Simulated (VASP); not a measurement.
OSZICAR of a VASP run on Mg2Si (antifluorite):

OSZICAR:
```
       N       E                     dE             d eps       ncg     rms          rms(c)
DAV:   1     0.437983707392E+01    0.43798E+01   -0.28040E+03   560   0.708E+02
DAV:   2    -0.104363160945E+02   -0.14816E+02   -0.14393E+02   808   0.682E+01
DAV:   3    -0.106986000418E+02   -0.26228E+00   -0.26246E+00   728   0.104E+01
DAV:   4    -0.107000503024E+02   -0.14503E-02   -0.14503E-02   904   0.858E-01
DAV:   5    -0.107000537429E+02   -0.34405E-05   -0.34406E-05   736   0.267E-02    0.385E+00
DAV:   6    -0.101599603120E+02    0.54009E+00   -0.12785E+00   584   0.483E+00    0.217E+00
DAV:   7    -0.100725684110E+02    0.87392E-01   -0.41544E-01   760   0.287E+00    0.102E+00
DAV:   8    -0.100680399624E+02    0.45284E-02   -0.99607E-03   672   0.735E-01    0.198E-01
DAV:   9    -0.100679754366E+02    0.64526E-04   -0.26957E-04   800   0.942E-02    0.109E-01
DAV:  10    -0.100679821019E+02   -0.66653E-05   -0.41289E-05   736   0.362E-02    0.522E-02
DAV:  11    -0.100679812507E+02    0.85119E-06   -0.28215E-06   688   0.960E-03
   1 F= -.82962916E+01 E0= -.82963890E+01  d E =-.829629E+01
```

Q: Which electronic solver shows in the log?

A: It is blocked Davidson (ALGO = Normal, or the opening steps of other solvers). The INCAR had ALGO = Normal.

Q: Can the final energy be trusted as converged?

A: The run converged. It stopped with EDIFF = 1E-6, NELM = 100, NSW = 40 and EDIFFG = -0.02 after 1 ionic step (LDA (Ceperley-Alder, Perdew-Zunger), plane waves, VASP's LDA PAW potentials (set 64)).

The compound is Mg2Si in the antifluorite structure. This run relaxes it under an external pressure of 5 GPa (PSTRESS = 50), so F and E0 in the last line include the PV term, and the energy without it is that of the last DAV line.
